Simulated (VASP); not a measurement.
VASP inputs for CdSiO3 (distorted cubic perovskite)

INCAR

```
ISIF = 2
LCHARG = .FALSE.
ISMEAR = -1
NELM = 120
NSW = 0
IBRION = -1
LWAVE = .FALSE.
GGA = PE
LASPH = .TRUE.
LREAL = .FALSE.
ENCUT = 520
SIGMA = 0.02
EDIFF = 1E-7
PREC = Accurate
NBANDS = 25
```

KPOINTS

```
KPOINTS created by Atomic Simulation Environment
0
Gamma
6 6 6
0 0 0
```

POSCAR

```
Cd Si O
 1.0000000000000000
     3.5211999999999999   -0.0386000000000000   -0.0799000000000000
    -0.0386000000000000    3.5659000000000001    0.0616000000000000
    -0.0799000000000000    0.0616000000000000    3.5495000000000001
 Cd  Si  O
   1   1   3
Cartesian
  0.0071414000000000  0.0265491400000000  0.0144780600000000
  1.6823527899999999  1.8072892299999999  1.7751128199999999
  1.6984230699999998  1.7072120600000000 -0.0009889800000000
  1.7258732199999998  0.0290723600000000  1.6817819400000000
  3.4555984500000001  1.7610852400000001  1.7330013700000000
```

VASP ran with the recommended PBE PAW datasets (34 valence electrons in the cell).

Question: Predict the results.

Answer: gap between bands v and c on the k mesh 0.77 eV; least direct gap on the k mesh 2.12 eV; pressure 18.0 GPa; largest force 1.09 eV/Å.

Timing: the PBE single point behind this (5 atoms in its input) took 47 s of wall time on one MPI rank of Intel Xeon 6975P-C. Launch command: `mpirun -np 1 vasp_std`. The host was shared with other jobs.
